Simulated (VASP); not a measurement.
# KScSe3 (Pm-3m) in VASP: notebook

The runs below take KScSe3 through relaxation of cell and atoms, with PBEsol.

Program: VASP 6.6.1. These are calculated values, not measurements. Logs are shortened: lines on timing, memory, paths and dates and some standing lists are left out, and cuts for length are marked.

### Step 1. The cell of the first run

It takes space group Pm-3m (No. 221, cubic). Conventional cell: a = 4.670 Å, b = 4.670 Å, c = 4.670 Å, α = 90.00°, β = 90.00°, γ = 90.00°. Within 4.3 Å of K (site symmetry m-3m) lie 12 Se at 3.30 Å and 8 Sc at 4.04 Å. Within 3.1 Å of Sc (site symmetry m-3m) lie 6 Se at 2.33 Å. Within 3.1 Å of Se (site symmetry 4/mmm) lie 2 Sc at 2.33 Å.

### Step 2. Relaxation of cell and atoms, PBEsol

The input, INCAR:

```
SYSTEM = KScSe3
PREC = Accurate
ENCUT = 500
EDIFF = 1E-7
ISMEAR = 1
SIGMA = 0.02
LREAL = .FALSE.
LASPH = .TRUE.
NELM = 120
ALGO = Normal
ISIF = 3
LWAVE = .FALSE.
LCHARG = .FALSE.
GGA = PS
IBRION = 2
NSW = 80
EDIFFG = -0.01
GGA_COMPAT = .FALSE.
NELMIN = 4
```

The input, KPOINTS:

```
regular mesh
0
G
  5 5 5
  0 0 0
```

The input, POSCAR:

```
KScSe3
1.0
    4.6700000000      0.0000000000      0.0000000000
    0.0000000000      4.6700000000      0.0000000000
    0.0000000000      0.0000000000      4.6700000000
K Sc Se
1 1 3
Direct
    0.0000000000      0.0000000000      0.0000000000
    0.5000000000      0.5000000000      0.5000000000
    0.5000000000      0.5000000000      0.0000000000
    0.0000000000      0.5000000000      0.5000000000
    0.5000000000      0.0000000000      0.5000000000
```

Potentials or basis: VASP PAW PBE potentials, release 64 (K_sv, Sc_sv, Se).

Run with:

```
$ cat potpaw_PBE.64/K_sv/POTCAR potpaw_PBE.64/Sc_sv/POTCAR potpaw_PBE.64/Se/POTCAR > POTCAR
$ mpirun -np 1 vasp_std > vasp.out
```

OUTCAR:

```text
SYSTEM = KScSe3
   PREC = Accurate
   ENCUT = 500
   EDIFF = 1E-7
   ISMEAR = 1
   LREAL = .FALSE.
   LASPH = .TRUE.
   NELM = 120
   ISIF = 3
   GGA = PS
   IBRION = 2
   NSW = 80
   EDIFFG = -0.01
   NELMIN = 4

 ion  position               nearest neighbor table
   1  0.000  0.000  0.000-   3 3.30   4 3.30   5 3.30   4 3.30   5 3.30   3 3.30   4 3.30   4 3.30
                             3 3.30   5 3.30   5 3.30   3 3.30
   2  0.500  0.500  0.500-   3 2.33   4 2.33   5 2.33   3 2.33   5 2.33   4 2.33
   3  0.500  0.500  0.000-   2 2.33   2 2.33   1 3.30   1 3.30   1 3.30   1 3.30
   4  0.000  0.500  0.500-   2 2.33   2 2.33   1 3.30   1 3.30   1 3.30   1 3.30
   5  0.500  0.000  0.500-   2 2.33   2 2.33   1 3.30   1 3.30   1 3.30   1 3.30

  LATTYP: Found a simple cubic cell.
 ALAT       =     4.6700000000

  Lattice vectors:

 A1 = (   4.6700000000,   0.0000000000,   0.0000000000)
 A2 = (   0.0000000000,   4.6700000000,   0.0000000000)
 A3 = (   0.0000000000,   0.0000000000,   4.6700000000)

Analysis of symmetry for initial positions (statically):
=====================================================================
 Subroutine PRICEL returns:
 Original cell was already a primitive cell.

 Routine SETGRP: Setting up the symmetry group for a
 simple cubic supercell.

 Subroutine GETGRP returns: Found 48 space group operations
 (whereof 48 operations were pure point group operations)
 out of a pool of 48 trial point group operations.

The static configuration has the point symmetry O_h .

Analysis of symmetry for dynamics (positions and initial velocities):
=====================================================================
 Subroutine PRICEL returns:
 Original cell was already a primitive cell.

 Routine SETGRP: Setting up the symmetry group for a
 simple cubic supercell.

 Subroutine GETGRP returns: Found 48 space group operations
 (whereof 48 operations were pure point group operations)
 out of a pool of 48 trial point group operations.

The dynamic configuration has the point symmetry O_h .

 Subroutine INISYM returns: Found 48 space group operations
 (whereof 48 operations are pure point group operations),
 and found     1 'primitive' translations

----------------------------------------------------------------------------------------

                                     Primitive cell

  volume of cell :     101.8476

  direct lattice vectors                    reciprocal lattice vectors
     4.670000000  0.000000000  0.000000000     0.214132762  0.000000000  0.000000000
     0.000000000  4.670000000  0.000000000     0.000000000  0.214132762  0.000000000
     0.000000000  0.000000000  4.670000000     0.000000000  0.000000000  0.214132762

  length of vectors
     4.670000000  4.670000000  4.670000000     0.214132762  0.214132762  0.214132762

  position of ions in fractional coordinates (direct lattice)
     0.000000000  0.000000000  0.000000000
     0.500000000  0.500000000  0.500000000
     0.500000000  0.500000000  0.000000000
     0.000000000  0.500000000  0.500000000
     0.500000000  0.000000000  0.500000000

  ion indices of the primitive-cell ions
   primitive index   ion index
                 1           1
                 2           2
                 3           3
                 4           4
                 5           5

----------------------------------------------------------------------------------------

 KPOINTS: regular mesh

Automatic generation of k-mesh.
 Grid dimensions read from file:
 generate k-points for:    5    5    5

 Generating k-lattice:

  Cartesian coordinates                     Fractional coordinates (reciprocal lattice)
     0.042826552  0.000000000  0.000000000     0.200000000  0.000000000  0.000000000
     0.000000000  0.042826552  0.000000000     0.000000000  0.200000000  0.000000000
     0.000000000  0.000000000  0.042826552     0.000000000  0.000000000  0.200000000

  Length of vectors
     0.042826552  0.042826552  0.042826552

  Shift w.r.t. Gamma in fractional coordinates (k-lattice)
     0.000000000  0.000000000  0.000000000

 Subroutine IBZKPT returns following result:
 ===========================================

 Found     10 irreducible k-points:

 Following reciprocal coordinates:
            Coordinates               Weight
  0.000000  0.000000  0.000000      1.000000
  0.200000  0.000000  0.000000      6.000000
  0.400000  0.000000  0.000000      6.000000
  0.200000  0.200000  0.000000     12.000000
  0.400000  0.200000  0.000000     24.000000
  0.400000  0.400000  0.000000     12.000000
  0.200000  0.200000  0.200000      8.000000
  0.400000  0.200000  0.200000     24.000000
  0.400000  0.400000  0.200000     24.000000
  0.400000  0.400000  0.400000      8.000000
   k-points           NKPTS =     10   k-points in BZ     NKDIM =     10   number of bands    NBANDS=     23
   number of dos      NEDOS =    301   number of ions     NIONS =      5
   total plane-waves  NPLWV =  46656
   dimension x,y,z NGX =    36 NGY =   36 NGZ =   36
   dimension x,y,z NGXF=    72 NGYF=   72 NGZF=   72
   ions per type =               1   1   3
   NGX,Y,Z   is equivalent  to a cutoff of  12.82, 12.82, 12.82 a.u.
   NGXF,Y,Z  is equivalent  to a cutoff of  25.63, 25.63, 25.63 a.u.
 SYSTEM =  KScSe3
   PREC   = accura    normal or accurate (medium, high low for compatibility)
   ISTART =      0    job   : 0-new  1-cont  2-samecut
   ICHARG =      2    charge: 1-file 2-atom 10-const
   ISPIN  =      1    spin polarized calculation?
   LNONCOLLINEAR =      F non collinear calculations
   LSORBIT =      F    spin-orbit coupling
   LASPH  =      T    aspherical Exc in radial PAW
   ENCUT  =  500.0 eV  36.75 Ry    6.06 a.u.   8.51  8.51  8.51*2*pi/ulx,y,z
   NELM   =    120;   NELMIN=  4; NELMDL= -5     # of ELM steps
   EDIFF  = 0.1E-06   stopping-criterion for ELM
   LREAL  =      F    real-space projection
   EDIFFG = -.1E-01   stopping-criterion for IOM
   NSW    =     80    number of steps for IOM
   IBRION =      2    ionic relax: 0-MD 1-quasi-New 2-CG
   NFREE  =      1    steps in history (QN), initial steepest desc. (CG)
   ISIF   =      3    stress and relaxation
   ISYM   =      2    0-nonsym 1-usesym 2-fastsym
   POTIM  = 0.5000    time-step for ionic-motion
   TEBEG  =    0.0;   TEEND  =   0.0 temperature during run
   PSTRESS=    0.0 pullay stress
   NELECT =      38.0000    total number of electrons
   NUPDOWN=      -1.0000    fix difference up-down
   EMIN   =  10.00;   EMAX   =-10.00  energy-range for DOS
   EFERMI =   0.00;   METHOD = LEGACY
   ISMEAR =     1;   SIGMA  =   0.02  broadening in eV -4-tet -1-fermi 0-gaus
   EFERMI_NEDOS =   21; number of points for ismear=-14 and -15
   IALGO  =     38    algorithm
   IMIX   =      4    mixing-type and parameters
     AMIX     =   0.40;   BMIX     =  1.00
     AMIX_MAG =   1.60;   BMIX_MAG =  1.00
  volume/ion in A,a.u.               =      20.37       137.46
  Fermi-wavevector in a.u.,A,eV,Ry     =   1.178562  2.227159 18.898611  1.389009
  Thomas-Fermi vector in A             =   2.314889
   LORBIT       =      0    0 simple, 1 ext, 2 COOP (PROOUT), +10 PAW based schemes
   GGA     = PS    functional components
   LHFCALC =     F    Hartree Fock is set to
   AEXX    =    0.0000 exact exchange contribution
   IVDW    =     0    specifies the selected vdW correction
   LEPSILON=     F    determine dielectric tensor
   LRPA    =     F    only Hartree local field effects (RPA)
 conjugate gradient relaxation of ions
 non-spin polarized calculation
 Methfessel and Paxton  Order N= 1 SIGMA  =   0.02
  energy-cutoff  :      500.00
  volume of cell :      101.85
 maximum number of plane-waves:      2606
 NGX is ok and might be reduce to    36
   NGX = 17   NGY = 17   NGZ = 17

--------------------------------------- Ionic step        1  -------------------------------------------

 number of electron      37.9999999 magnetization

 Free energy of the ion-electron system (eV)
  ---------------------------------------------------
  ext. energy  EPLUGINS =         0.00000000
  ---------------------------------------------------
  free energy    TOTEN  =       -21.99796812 eV

  energy without entropy =      -21.99691649  energy(sigma->0) =      -21.99761758

 E-fermi :   3.6928     XC(G=0): -10.2944

 val. band max:        3.6907914106   @ k =   0.4000   0.2000   0.2000
 cond. band min:       3.7767930583   @ k =   0.2000   0.2000   0.2000
 fundamental gap:      0.0860016477
 Fermi energy:         3.6927715297

 k-point     1 :       0.0000    0.0000    0.0000
  band No.  band energies     occupation
      1     -43.6562      2.00000
      2     -25.2528      2.00000
      3     -22.7027      2.00000
      4     -22.7027      2.00000
      5     -22.7027      2.00000
      6     -10.0624      2.00000
[... 15 lines left out ...]
     22       5.2356      0.00000
     23       5.2356      0.00000
[... 332 lines left out ...]
 POSITION                                       TOTAL-FORCE (eV/Angst)
 -----------------------------------------------------------------------------------
      0.00000      0.00000      0.00000        -0.000000      0.000000      0.000000
      2.58175      2.58175      2.58175         0.000000     -0.000000      0.000000
      2.58175      2.58175     -0.00000        -0.000000      0.000000      0.000000
      0.00000      2.58175      2.58175         0.000000      0.000000      0.000000
      2.58175     -0.00000      2.58175        -0.000000      0.000000      0.000000
 -----------------------------------------------------------------------------------
    total drift:                                0.000000      0.000000      0.000000

  FREE ENERGIE OF THE ION-ELECTRON SYSTEM (eV)
  ---------------------------------------------------
  free  energy   TOTEN  =       -24.2322583681 eV

  energy  without entropy=      -24.2314563280  energy(sigma->0) =      -24.23199102

--------------------------------------- Ionic step        4  -------------------------------------------

 number of electron      38.0000005 magnetization

 Free energy of the ion-electron system (eV)
  ---------------------------------------------------
  ext. energy  EPLUGINS =         0.00000000
  ---------------------------------------------------
  free energy    TOTEN  =       -24.23280626 eV

  energy without entropy =      -24.23192242  energy(sigma->0) =      -24.23251165

 E-fermi :   1.2701     XC(G=0):  -8.9098

 val. band max:        1.2667101545   @ k =   0.2000   0.2000   0.2000
 cond. band min:       1.2739887648   @ k =   0.2000   0.2000   0.0000
 fundamental gap:      0.0072786103
 Fermi energy:         1.2701217409

 k-point     1 :       0.0000    0.0000    0.0000
  band No.  band energies     occupation
      1     -47.0963      2.00000
      2     -27.7502      2.00000
      3     -25.8747      2.00000
      4     -25.8747      2.00000
      5     -25.8747      2.00000
      6     -11.3081      2.00000
[... 15 lines left out ...]
     22       3.2546      0.00000
     23       3.2546      0.00000
[... 254 lines left out ...]
 POSITION                                       TOTAL-FORCE (eV/Angst)
 -----------------------------------------------------------------------------------
      0.00000      0.00000      0.00000        -0.000000      0.000000      0.000000
      2.58726      2.58726      2.58726         0.000000     -0.000000      0.000000
      2.58726      2.58726     -0.00000        -0.000000      0.000000      0.000000
      0.00000      2.58726      2.58726         0.000000      0.000000      0.000000
      2.58726     -0.00000      2.58726        -0.000000      0.000000      0.000000
 -----------------------------------------------------------------------------------
    total drift:                                0.000000      0.000000      0.000000

  FREE ENERGIE OF THE ION-ELECTRON SYSTEM (eV)
  ---------------------------------------------------
  free  energy   TOTEN  =       -24.2328062583 eV

  energy  without entropy=      -24.2319224196  energy(sigma->0) =      -24.23251165

 reached required accuracy - stopping structural energy minimisation
```

Wall time 48 s (1 thread of Intel Xeon 6975P-C (Granite Rapids), shared host); peak memory 0.22 GiB.

Results:

```
Free energy                           : -24.2328 eV
Relaxed volume                        : 27.71 Å³/atom
Relaxed cell                          : a = 5.175 Å, b = 5.175 Å, c = 5.175 Å, α = 90.00°, β = 90.00°, γ = 90.00°
Space group after relaxing (to 0.1 Å) : Pm-3m (No. 221)
Energy gained by relaxing             : 447.0 meV/atom
Ionic steps                           : 4
Pressure after relaxing               : 0.0 GPa
Band gap on the k mesh                : zero (bands 19 and 20 overlap by 0.65 eV)
```

Step by step:
```
step  energy change (eV)  largest force (eV/Å)  pressure (GPa)  volume (Å³)
   1              0.0000                0.0000           25.36       101.85
   2             -1.9548                0.0000           -4.28       157.15
   3             -2.2343                0.0000            0.24       137.67
   4             -2.2348                0.0000           -0.04       138.55
```

Final structure:
```
K Sc Se
1.0
     5.17453    0.00000    0.00000
     0.00000    5.17453    0.00000
     0.00000    0.00000    5.17453
K Sc Se
1 1 3
Direct
  0.00000 0.00000 0.00000
  0.50000 0.50000 0.50000
  0.50000 0.50000 0.00000
  0.00000 0.50000 0.50000
  0.50000 0.00000 0.50000
```

Levels at points of the mesh, in eV from the Fermi level:
```csv
k point,band 16,band 17,band 18,band 19,band 20,band 21,band 22,band 23
"(0.00, 0.00, 0.00)",-0.38,-0.38,0.42,0.42,0.42,1.98,1.98,1.98
```

Caveat: the volume moved by over 15 % at a fixed basis, so the end points are rough; the PAW data sets were made with another functional, which shifts forces and pressure a little.

[end of part 1 of 2]
